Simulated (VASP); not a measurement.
A 63-atom supercell of GaAs (zinc blende) holds As vacancy in charge state +2. It is computed twice, with the total moment held at 1 and at 3 μB, each time as a single point on a geometry from PBE, without relaxing the atoms under the hybrid. Level of theory of the energies: HSE06 screened hybrid, VASP's PBE PAW potentials (set 64) (plane waves; VASP 6.6.1). Run with PREC = Normal, LREAL = Auto, ISYM = 0, NELECT = 249.0, EDIFF = 1E-5, 400 eV cut-off, 1×1×1 Γ-centred mesh, Gaussian smearing of 0.050 eV, potentials Ga As.

The cell is charged, with a uniform compensating background. The supercell is sampled at Γ alone, which is coarse: total energies, pressure and levels can be off, energies of defects by several tenths of an eV.

Task: Which spin state lies lower, and by how much?

Result: The state with 1 μB lies lower, by 1.11 eV.

The cell is a supercell with a defect, built from GaAs (zinc blende). The cell's shape and the atoms' positions come from PBE.
